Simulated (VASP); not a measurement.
Calculation: RPBE GGA, VASP's PBE PAW potentials (set 64) (plane waves; VASP 6.6.1).

A VASP calculation is set up with these files.

### INCAR
```
SYSTEM=Gd
PREC=Accurate; ENCUT=520; LREAL=.FALSE.
LASPH=.TRUE.; ICHARG=11
EDIFF=1E-7; NELM=100; ALGO=Normal
LMAXMIX=6
ISMEAR=0; SIGMA=0.05
GGA=RP
LWAVE=.FALSE.; LCHARG=.FALSE.; LORBIT=11
```

**KPOINTS**
```
k-points along high-symmetry lines
10
Line-mode
Reciprocal
  0.000000   0.000000   0.000000 ! GAMMA
  0.000000   0.500000   0.000000 ! M

  0.000000   0.500000   0.000000 ! M
 -0.333333   0.666667   0.000000 ! K

 -0.333333   0.666667   0.000000 ! K
  0.000000   0.000000   0.000000 ! GAMMA

  0.000000   0.000000   0.000000 ! GAMMA
  0.000000   0.000000   0.500000 ! A

  0.000000   0.000000   0.500000 ! A
  0.000000   0.500000   0.500000 ! L

  0.000000   0.500000   0.500000 ! L
 -0.333333   0.666667   0.500000 ! H

 -0.333333   0.666667   0.500000 ! H
  0.000000   0.000000   0.500000 ! A

  0.000000   0.500000   0.500000 ! L
  0.000000   0.500000   0.000000 ! M

 -0.333333   0.666667   0.500000 ! H
 -0.333333   0.666667   0.000000 ! K
```

**POSCAR**
```
Gd
1.0
  1.8616870138  -3.2245362631   0.0000000000
  1.8616870138   3.2245362631   0.0000000000
  0.0000000000   0.0000000000   5.7628857446
Gd
2
Cartesian
  1.8616870138   1.0748475707   1.4407214362
  1.8616870138  -1.0748475707   4.3221643085
```

POTCAR, in this order: Gd_3 (PBE.64 set). Program: vasp_std. Read from the step before: CHGCAR.

The resulting files:

### OUTCAR
```
 ion  position               nearest neighbor table
   1  0.333  0.667  0.250-   2 3.59   2 3.59   2 3.59   2 3.59   2 3.59   2 3.59
   2  0.667  0.333  0.750-   1 3.59   1 3.59   1 3.59   1 3.59   1 3.59   1 3.59
  LATTYP: Found a hexagonal cell.
 ALAT       =     3.7233738262
 C/A-ratio  =     1.5477591060
 Subroutine PRICEL returns:
 Original cell was already a primitive cell.
 Subroutine GETGRP returns: Found 24 space group operations
The static configuration has the point symmetry D_3d.
 The point group associated with its full space group is D_6h.
The dynamic configuration has the point symmetry D_3d.
 Subroutine INISYM returns: Found 24 space group operations
   k-points           NKPTS =     90   k-points in BZ     NKDIM =     90   number of bands    NBANDS=     13
   number of dos      NEDOS =    301   number of ions     NIONS =      2
   total plane-waves  NPLWV =  37632
   dimension x,y,z NGX =    28 NGY =   28 NGZ =   48
   dimension x,y,z NGXF=    56 NGYF=   56 NGZF=   96
   ions per type =               2
   PREC   = accura    normal or accurate (medium, high low for compatibility)
   ISTART =      0    job   : 0-new  1-cont  2-samecut
   ICHARG =     11    charge: 1-file 2-atom 10-const
   ISPIN  =      1    spin polarized calculation?
   LNONCOLLINEAR =      F non collinear calculations
   LSORBIT =      F    spin-orbit coupling
   INIWAV =      1    electr: 0-lowe 1-rand  2-diag
   ENCUT  =  520.0 eV  38.22 Ry    6.18 a.u.   6.92  6.92 10.72*2*pi/ulx,y,z
   NELM   =    100;   NELMIN=  2; NELMDL= -5     # of ELM steps
   EDIFF  = 0.1E-06   stopping-criterion for ELM
   LREAL  =      F    real-space projection
   NLSPLINE    = F    spline interpolate recip. space projectors
   LMAXMIX     =    6 max onsite mixed and CHGCAR
   VOSKOWN=      0    Vosko Wilk Nusair interpolation
   EDIFFG = 0.1E-05   stopping-criterion for IOM
   NSW    =      0    number of steps for IOM
   NBLOCK =      1;   KBLOCK =      1    inner block; outer block
   IBRION =     -1    ionic relax: 0-MD 1-quasi-New 2-CG
   NFREE  =      0    steps in history (QN), initial steepest desc. (CG)
   ISIF   =      2    stress and relaxation
   ISYM   =      2    0-nonsym 1-usesym 2-fastsym
...
```

OSZICAR:
```
       N       E                     dE             d eps       ncg     rms          rms(c)
DAV:   1     0.396932578677E+02    0.39693E+02   -0.89358E+03  2340   0.121E+03
DAV:   2    -0.686750926543E+01   -0.46561E+02   -0.45375E+02  2550   0.235E+02
DAV:   3    -0.872135227781E+01   -0.18538E+01   -0.17138E+01  3154   0.275E+01
DAV:   4    -0.876049666247E+01   -0.39144E-01   -0.38829E-01  2903   0.409E+00
DAV:   5    -0.876171997864E+01   -0.12233E-02   -0.12229E-02  3509   0.530E-01
DAV:   6    -0.876173550614E+01   -0.15527E-04   -0.15527E-04  3117   0.481E-02
DAV:   7    -0.876173595609E+01   -0.44996E-06   -0.45030E-06  3477   0.681E-03
DAV:   8    -0.876173596287E+01   -0.67744E-08   -0.63260E-08  2295   0.762E-04
   1 F= -.87617360E+01 E0= -.87580708E+01  d E =-.733032E-02
```

### OUTCAR
```
 val. band max:        3.1538085481   @ k =   0.0000   0.5000   0.0556

 cond. band min:       3.1681325656   @ k =   0.0000   0.3889   0.5000



 k-point     1 :       0.0000    0.0000    0.0000
  band No.  band energies     occupation
      1     -19.3020      2.00000
      2     -18.7642      2.00000
      3     -18.7642      2.00000
      4     -18.6539      2.00000
      5     -18.6539      2.00000
      6     -18.6002      2.00000
      7      -1.5507      2.00000
      8       1.1325      2.00000
      9       4.4656      0.00000
     10       4.7287      0.00000
     11       4.7287      0.00000
     12       5.1733      0.00000
     13       5.4050      0.00000

 k-point     2 :       0.0000    0.0556    0.0000
  band No.  band energies     occupation
      1     -19.2957      2.00000
      2     -18.7765      2.00000
      3     -18.7686      2.00000
      4     -18.6672      2.00000
      5     -18.6554      2.00000
      6     -18.6034      2.00000
      7      -1.4818      2.00000
      8       1.1980      2.00000
      9       4.3655      0.00000
     10       4.5375      0.00000
     11       4.7939      0.00000
     12       5.3106      0.00000
     13       5.3565      0.00000

 k-point     3 :       0.0000    0.1111    0.0000
  band No.  band energies     occupation
      1     -19.2773      2.00000
      2     -18.8121      2.00000
      3     -18.7810      2.00000
      4     -18.7048      2.00000
      5     -18.6598      2.00000
      6     -18.6130      2.00000
      7      -1.2794      2.00000
      8       1.3852      2.00000
      9       4.0923      0.00000
     10       4.1884      0.00000
     11       4.9879      0.00000
     12       5.1171      0.00000
     13       5.5064      0.00000

 k-point     4 :       0.0000    0.1667    0.0000
  band No.  band energies     occupation
      1     -19.2477      2.00000
      2     -18.8667      2.00000
      3     -18.7994      2.00000
      4     -18.7611      2.00000
...
```

The 4f electrons are frozen in the core of the lanthanide potential, so 4f levels and their magnetism are missing, and the run is not spin-polarized, though real Gd is ferromagnetic at low temperature. Gd is a metal here: a band is partly filled at the Fermi level, so the printed band maximum and minimum don't mark a gap. The density is held fixed in this step, so its total energy and stress have no physical meaning.

The compound is Gd in the hcp structure. It was relaxed first.
